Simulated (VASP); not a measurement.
# Al6Ni5Pt (P4/mmm) in VASP: single point with PBE

Aim: the single point of Al6Ni5Pt with PBE.

Program: VASP 6.6.1. These are calculated values, not measurements. Logs are shortened: lines on timing, memory, paths and dates and some standing lists are left out, and cuts for length are marked.

### 1 The structure

Symmetry: P4/mmm, No. 123, tetragonal system. Conventional cell: a = 2.966 Å, b = 2.966 Å, c = 17.179 Å, α = 90.00°, β = 90.00°, γ = 90.00°. Al (site symmetry 4mm) is surrounded by 4 Ni at 2.51 Å and 4 Pt at 2.65 Å and 1 Al at 2.79 Å. Around Al (site symmetry 4mm) lie 8 Ni at 2.52 to 2.53 Å and 2 Al at 2.78 to 2.79 Å. Around Al (site symmetry 4mm) lie 8 Ni at 2.51 to 2.52 Å and 2 Al at 2.78 to 2.79 Å. Ni (site symmetry 4mm) is surrounded by 8 Al at 2.51 to 2.53 Å and 1 Ni at 2.81 Å. Around Ni (site symmetry 4mm) lie 8 Al at 2.51 to 2.52 Å and 2 Ni at 2.77 to 2.81 Å. Around Ni (site symmetry 4/mmm) lie 8 Al at 2.52 Å and 2 Ni at 2.77 Å. Pt (site symmetry 4/mmm) has 8 Al at 2.65 Å and 4 Pt at 2.97 Å and 2 Ni at 3.01 Å as nearest neighbours.

The cell was built by a generator and needn't be a form met in nature.

### 2 Single point, PBE, collinear spin, typed start

File INCAR:

```
SYSTEM = Al6Ni5Pt
ALGO = Normal ; EDIFF = 1E-6
ENCUT = 520 ; GGA = PE
ISIF = 2 ; ISMEAR = 0
ISPIN = 2 ; LASPH = .TRUE.
LCHARG = .FALSE. ; LMAXMIX = 4
LORBIT = 11 ; LREAL = .FALSE.
LWAVE = .FALSE. ; MAGMOM = 0 0 0 0 0 0 2 2 2 2 2 0
NBANDS = 55 ; NELM = 150
PREC = Accurate ; SIGMA = 0.1
```

File KPOINTS:

```
k-points
0
G
  6 6 1
  0 0 0
```

File POSCAR:

```
Al6Ni5Pt
1.0
    2.9662572582      0.0000000000      0.0000000000
    0.0000000000      2.9662572582      0.0000000000
    0.0000000000      0.0000000000     17.1786874283
Al Ni Pt
6 5 1
Direct
    0.0000000000      0.0000000000      0.5944739942
    0.0000000000      0.0000000000      0.7570252991
    0.0000000000      0.0000000000      0.9189179653
    0.0000000000      0.0000000000      0.0810820347
    0.0000000000      0.0000000000      0.2429747009
    0.0000000000      0.0000000000      0.4055260058
    0.5000000000      0.5000000000      0.6750540955
    0.5000000000      0.5000000000      0.8385390436
    0.5000000000      0.5000000000      0.0000000000
    0.5000000000      0.5000000000      0.1614609564
    0.5000000000      0.5000000000      0.3249459045
    0.5000000000      0.5000000000      0.5000000000
```

Potentials or basis: VASP PAW PBE potentials, release 64 (Al, Ni, Pt).

Launch:

```
> cat potpaw_PBE.64/Al/POTCAR potpaw_PBE.64/Ni/POTCAR potpaw_PBE.64/Pt/POTCAR > POTCAR
> mpirun -np 1 vasp_std > vasp.out
```

OUTCAR:

```text
SYSTEM = Al6Ni5Pt
   EDIFF = 1E-6
   ENCUT = 520
   GGA = PE
   ISIF = 2
   ISMEAR = 0
   ISPIN = 2
   LASPH = .TRUE.
   LORBIT = 11
   LREAL = .FALSE.
   NELM = 150
   PREC = Accurate

 ion  position               nearest neighbor table
   1  0.000  0.000  0.594-   7 2.51   7 2.51   7 2.51   7 2.51  12 2.65  12 2.65  12 2.65  12 2.65
                             2 2.79   6 3.25
   2  0.000  0.000  0.757-   8 2.52   8 2.52   8 2.52   8 2.52   7 2.53   7 2.53   7 2.53   7 2.53
                             3 2.78   1 2.79
   3  0.000  0.000  0.919-   8 2.51   8 2.51   8 2.51   8 2.51   9 2.52   9 2.52   9 2.52   9 2.52
                             2 2.78   4 2.79
   4  0.000  0.000  0.081-  10 2.51  10 2.51  10 2.51  10 2.51   9 2.52   9 2.52   9 2.52   9 2.52
                             5 2.78   3 2.79
   5  0.000  0.000  0.243-  10 2.52  10 2.52  10 2.52  10 2.52  11 2.53  11 2.53  11 2.53  11 2.53
                             4 2.78   6 2.79
   6  0.000  0.000  0.406-  11 2.51  11 2.51  11 2.51  11 2.51  12 2.65  12 2.65  12 2.65  12 2.65
                             5 2.79   1 3.25
   7  0.500  0.500  0.675-   1 2.51   1 2.51   1 2.51   1 2.51   2 2.53   2 2.53   2 2.53   2 2.53
                             8 2.81  12 3.01
   8  0.500  0.500  0.839-   3 2.51   3 2.51   3 2.51   3 2.51   2 2.52   2 2.52   2 2.52   2 2.52
                             9 2.77   7 2.81
   9  0.500  0.500  0.000-   3 2.52   4 2.52   3 2.52   4 2.52   3 2.52   4 2.52   3 2.52   4 2.52
                             8 2.77  10 2.77
  10  0.500  0.500  0.161-   4 2.51   4 2.51   4 2.51   4 2.51   5 2.52   5 2.52   5 2.52   5 2.52
                             9 2.77  11 2.81
  11  0.500  0.500  0.325-   6 2.51   6 2.51   6 2.51   6 2.51   5 2.53   5 2.53   5 2.53   5 2.53
                            10 2.81  12 3.01
  12  0.500  0.500  0.500-   1 2.65   6 2.65   1 2.65   6 2.65   1 2.65   6 2.65   1 2.65   6 2.65
                             7 3.01  11 3.01

  LATTYP: Found a simple tetragonal cell.
 ALAT       =     2.9662572582
 C/A-ratio  =     5.7913680214

  Lattice vectors:

 A1 = (   2.9662572582,   0.0000000000,   0.0000000000)
 A2 = (   0.0000000000,   2.9662572582,   0.0000000000)
 A3 = (   0.0000000000,   0.0000000000,  17.1786874283)

Analysis of symmetry for initial positions (statically):
=====================================================================
 Subroutine PRICEL returns:
 Original cell was already a primitive cell.

 Routine SETGRP: Setting up the symmetry group for a
 simple tetragonal supercell.

 Subroutine GETGRP returns: Found 16 space group operations
 (whereof 16 operations were pure point group operations)
 out of a pool of 16 trial point group operations.

The static configuration has the point symmetry D_4h.

Analysis of symmetry for dynamics (positions and initial velocities):
=====================================================================
 Subroutine PRICEL returns:
 Original cell was already a primitive cell.

 Routine SETGRP: Setting up the symmetry group for a
 simple tetragonal supercell.

 Subroutine GETGRP returns: Found 16 space group operations
 (whereof 16 operations were pure point group operations)
 out of a pool of 16 trial point group operations.

The dynamic configuration has the point symmetry D_4h.

Analysis of structural, dynamic, and magnetic symmetry:
=====================================================================
 Subroutine PRICEL returns:
 Original cell was already a primitive cell.

 Routine SETGRP: Setting up the symmetry group for a
 simple tetragonal supercell.

 Subroutine GETGRP returns: Found 16 space group operations
 (whereof 16 operations were pure point group operations)
 out of a pool of 16 trial point group operations.

The overall configuration has the point symmetry D_4h.

 Subroutine INISYM returns: Found 16 space group operations
 (whereof 16 operations are pure point group operations),
 and found     1 'primitive' translations

----------------------------------------------------------------------------------------

[... 95 lines left out ...]
   ENCUT  =  520.0 eV  38.22 Ry    6.18 a.u.   5.52  5.52 31.94*2*pi/ulx,y,z
   NELM   =    150;   NELMIN=  2; NELMDL= -5     # of ELM steps
   EDIFF  = 0.1E-05   stopping-criterion for ELM
   LREAL  =      F    real-space projection
   EDIFFG = 0.1E-04   stopping-criterion for IOM
   NSW    =      0    number of steps for IOM
   IBRION =     -1    ionic relax: 0-MD 1-quasi-New 2-CG
   NFREE  =      0    steps in history (QN), initial steepest desc. (CG)
   ISIF   =      2    stress and relaxation
   ISYM   =      2    0-nonsym 1-usesym 2-fastsym
   POTIM  = 0.5000    time-step for ionic-motion
   TEBEG  =    0.0;   TEEND  =   0.0 temperature during run
   PSTRESS=    0.0 pullay stress
   NELECT =      78.0000    total number of electrons
   NUPDOWN=      -1.0000    fix difference up-down
   EMIN   =  10.00;   EMAX   =-10.00  energy-range for DOS
   EFERMI =   0.00;   METHOD = LEGACY
   ISMEAR =     0;   SIGMA  =   0.10  broadening in eV -4-tet -1-fermi 0-gaus
   EFERMI_NEDOS =   21; number of points for ismear=-14 and -15
   IALGO  =     38    algorithm
   IMIX   =      4    mixing-type and parameters
     AMIX     =   0.40;   BMIX     =  1.00
     AMIX_MAG =   1.60;   BMIX_MAG =  1.00
  volume/ion in A,a.u.               =      12.60        85.00
  Fermi-wavevector in a.u.,A,eV,Ry     =   1.313118  2.481434 23.460247  1.724279
  Thomas-Fermi vector in A             =   2.443463
   LORBIT       =     11    0 simple, 1 ext, 2 COOP (PROOUT), +10 PAW based schemes
   GGA     = PE    functional components
   LHFCALC =     F    Hartree Fock is set to
   AEXX    =    0.0000 exact exchange contribution
   IVDW    =     0    specifies the selected vdW correction
   LEPSILON=     F    determine dielectric tensor
   LRPA    =     F    only Hartree local field effects (RPA)
 spin polarized calculation
 Gauss-broadening in eV      SIGMA  =   0.10
  energy-cutoff  :      520.00
  volume of cell :      151.15
 maximum number of plane-waves:      4119
 NGX is ok and might be reduce to    24
   NGX = 11   NGY = 11   NGZ = 63

 number of electron      77.9999959 magnetization       0.0229693

 number of electron      77.9999959 magnetization      -0.0013160

 Free energy of the ion-electron system (eV)
  ---------------------------------------------------
  ext. energy  EPLUGINS =         0.00000000
  ---------------------------------------------------
  free energy    TOTEN  =       -64.21866390 eV

  energy without entropy =      -64.20300251  energy(sigma->0) =      -64.21083321

 E-fermi :  10.0453     XC(G=0): -11.9922

 val. band max:        9.9539923384   @ k =   0.0000   0.0000   0.0000
 cond. band min:      10.0969453780   @ k =   0.0000   0.0000   0.0000
 fundamental gap:      0.1429530396
 Fermi energy:        10.0453143945

 spin component 1

 k-point     1 :       0.0000    0.0000    0.0000
  band No.  band energies     occupation
      1      -1.2716      1.00000
      2      -0.6442      1.00000
      3      -0.4646      1.00000
      4       0.8848      1.00000
      5       0.9909      1.00000
      6       2.9929      1.00000
[... 529 lines left out ...]
     50      12.0457      0.00000
     51      12.2202      0.00000
 Fermi energy:        10.0453143945

 spin component 2

 k-point     1 :       0.0000    0.0000    0.0000
  band No.  band energies     occupation
      1      -1.2726      1.00000
      2      -0.6437      1.00000
      3      -0.4650      1.00000
      4       0.8846      1.00000
      5       0.9906      1.00000
      6       2.9925      1.00000
[... 529 lines left out ...]
     50      12.0457      0.00000
     51      12.2203      0.00000
 [bands above 51 left out]

------------------------ aborting loop because EDIFF is reached ----------------------------------------

  FORCE on cell =-STRESS in cart. coord.  units (eV):
  Direction    XX          YY          ZZ          XY          YZ          ZX
  --------------------------------------------------------------------------------------
  -------------------------------------------------------------------------------------
  Total       -0.1779510     -0.1779510     -0.2489130      0.0000000     -0.0000000      0.0000000
  in kB       -1.8862681     -1.8862681     -2.6384608      0.0000000     -0.0000000      0.0000000
  external PRESSURE =      -2.1369990 kB  Pullay stress =       0.0000000 kB

 VOLUME and BASIS-vectors are now :
 -----------------------------------------------------------------------------
  energy-cutoff  :      520.00
  volume of cell :      151.15
      direct lattice vectors                 reciprocal lattice vectors
     2.966257258  0.000000000  0.000000000     0.337125176  0.000000000  0.000000000
     0.000000000  2.966257258  0.000000000     0.000000000  0.337125176  0.000000000
     0.000000000  0.000000000 17.178687428     0.000000000  0.000000000  0.058211665

 POSITION                                       TOTAL-FORCE (eV/Angst)
 -----------------------------------------------------------------------------------
      0.00000      0.00000     10.21228        -0.000000      0.000000     -0.033021
      0.00000      0.00000     13.00470        -0.000000      0.000000     -0.002159
      0.00000      0.00000     15.78580        -0.000000      0.000000     -0.001773
      0.00000      0.00000      1.39288        -0.000000      0.000000      0.001773
      0.00000      0.00000      4.17399        -0.000000      0.000000      0.002159
      0.00000      0.00000      6.96640        -0.000000      0.000000      0.033021
      1.48313      1.48313     11.59654         0.000000     -0.000000      0.002022
      1.48313      1.48313     14.40500        -0.000000      0.000000     -0.010807
      1.48313      1.48313      0.00000        -0.000000      0.000000     -0.000000
      1.48313      1.48313      2.77369        -0.000000      0.000000      0.010807
      1.48313      1.48313      5.58214        -0.000000     -0.000000     -0.002022
      1.48313      1.48313      8.58934        -0.000000      0.000000     -0.000000
 -----------------------------------------------------------------------------------
    total drift:                                0.000000     -0.000000      0.000000

  FREE ENERGIE OF THE ION-ELECTRON SYSTEM (eV)
  ---------------------------------------------------
  free  energy   TOTEN  =       -64.2186638992 eV

  energy  without entropy=      -64.2030025145  energy(sigma->0) =      -64.21083321

 total charge

# of ion       s       p       d       tot
------------------------------------------
    1        0.372   0.391   0.000   0.763
    2        0.382   0.402   0.000   0.784
    3        0.385   0.404   0.000   0.789
    4        0.385   0.404   0.000   0.789
    5        0.382   0.402   0.000   0.784
    6        0.372   0.391   0.000   0.763
    7        0.464   0.489   8.466   9.419
    8        0.467   0.496   8.461   9.424
    9        0.468   0.498   8.453   9.420
   10        0.467   0.496   8.461   9.424
   11        0.464   0.489   8.466   9.419
   12        0.697   0.643   8.209   9.549
--------------------------------------------------
tot          5.304   5.506  50.516  61.326

 magnetization (x)

# of ion       s       p       d       tot
------------------------------------------
    1       -0.000  -0.000   0.000  -0.000
    2       -0.000  -0.000   0.000  -0.000
    3        0.000   0.000   0.000   0.000
    4        0.000   0.000   0.000   0.000
    5       -0.000  -0.000   0.000  -0.000
    6       -0.000  -0.000   0.000  -0.000
    7       -0.000  -0.000   0.000  -0.000
    8        0.000   0.000   0.000   0.000
    9        0.000   0.000   0.000   0.000
   10        0.000   0.000   0.000   0.000
   11       -0.000  -0.000   0.000  -0.000
   12        0.000  -0.000   0.000  -0.000
--------------------------------------------------
tot         -0.000  -0.000   0.000   0.000
```

Wall time 5.2 min (1 thread of Intel Xeon 6975P-C, shared host); peak memory 0.39 GiB.

What came out:

- Free energy: -64.2187 eV
- Pressure: -0.2 GPa
- Largest force: 0.033 eV/Å
- Band gap on the k mesh: none (metal or under the smearing width)
- Net moment: 0.00 μB per cell
- Valence electrons inside the program's atomic spheres: Al 0.76, 0.78, 0.79; Ni 9.42; Pt 9.55

Forces on the atoms (eV/Å):
```
Al   0.000  0.000 -0.033
Al   0.000  0.000 -0.002
Al   0.000  0.000 -0.002
Al   0.000  0.000  0.002
Al   0.000  0.000  0.002
Al   0.000  0.000  0.033
Ni   0.000  0.000  0.002
Ni   0.000  0.000 -0.011
Ni   0.000  0.000  0.000
Ni   0.000  0.000  0.011
Ni   0.000  0.000 -0.002
Pt   0.000  0.000  0.000
```

Stress tensor (GPa, compression positive):
```
-0.19  0.00  0.00
 0.00 -0.19  0.00
 0.00  0.00 -0.26
```

Caveat: the k mesh is coarse (spacing up to 0.37 Å⁻¹), so the values aren't converged; the starting moments collapsed, and a magnetic state may lie lower. The run has no spin-orbit coupling, so splittings on Pt are missing.
